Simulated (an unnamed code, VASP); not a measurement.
## NaMg2Si2: VASP beside the unnamed code

```xyz
5
Lattice="4.8184 0.0000 0.0000 -2.4092 4.1729 0.0000 0.0000 0.0000 4.5526" Properties=species:S:1:pos:R:3 pbc="T T T"
Na    0.0000    0.0000    2.2763
Mg    0.0000    2.7819    2.2763
Mg    2.4092    1.3910    2.2763
Si    0.0000    2.7819    0.0000
Si    2.4092    1.3910    0.0000
```

Alike in both runs: task relaxation of cell and atoms; functional PBE; k mesh 6 × 6 × 4; occupations gaussian, width 0.1 eV; no spin polarisation.

|  | VASP | unnamed code |
| --- | --- | --- |
| version | VASP 6.6.1 | unnamed code |
| potentials or method | VASP PAW PBE potentials, release 64 (Na_pv, Mg, Si) | scalar-relativistic, plane waves, PAW |
| plane-wave cutoff (eV) | 600 | 420 |
| valence electrons in the cell | 19 | 37 |

```csv
,VASP,unnamed code,unnamed code less VASP
"gap on the k mesh at the Fermi level, each at its own relaxed structure (eV)",none,none,-
relaxed volume (Å³/atom),25.96,25.60,-0.363
relaxed cell length with the largest relative difference (Å),5.398,5.357,-0.0409
energy change over the relaxation (meV/atom),-387,-385,+2.0
```

A gap of «none» marks a metal or a gap that the smearing closes. The two sets of potentials don't hold the same shells in valence.

Caveats: the volume moved by over 15 % (VASP).

Run times:

|  | VASP | unnamed code |
| --- | --- | --- |
| wall time | not given | 19 s |
| run on | 1 core | 1 thread |
| processor | Intel Xeon Platinum 8259CL (Skylake/Cascade Lake) | Arm Neoverse V1 |
| launch command | `mpirun -np 1 vasp_std > vasp.out` | `dft run input.yaml --threads 1 --pin off --max-ram 2560MiB --backend cpu --events-out ev --progress --plain --runs-dir out` |

Each time is that of a single run on a shared host, so it is rough. The unnamed code's time covers its whole relaxation, of 6 steps. The unnamed code was a development build.
